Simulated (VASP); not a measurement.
```yaml
crystal:
  lattice:
    - [0.00000, 2.18970, 2.18970]
    - [2.18970, 0.00000, 2.18970]
    - [2.18970, 2.18970, 0.00000]
  atoms:
    - { symbol: Si, position: [0.99429, 0.00571, 0.00571] }
    - { symbol: C, position: [0.25000, 0.25000, 0.25000] }
```

All values below come from PBE GGA, VASP's PBE PAW potentials (set 64) (plane waves; VASP 6.6.1). Settings: 600 eV cut-off, 10×10×10 Γ-centred mesh, Gaussian smearing of 0.050 eV, potentials Si C.

Problem. Which forces act on the atoms, in eV/Å?

Solution. 
```csv
atom,Fx,Fy,Fz
Si1,-0.464,0.000,0.000
C2,0.464,0.000,0.000
```

Problem. Give the stress tensor in GPa (positive for a compressed cell).

Solution. 
```
-0.14   0.00   0.00
 0.00  -0.03   1.44
 0.00   1.44  -0.03
```
The pressure is its mean diagonal, -0.07 GPa.

The compound is SiC in the zinc blende structure. This cell was strained or had an atom moved on purpose.
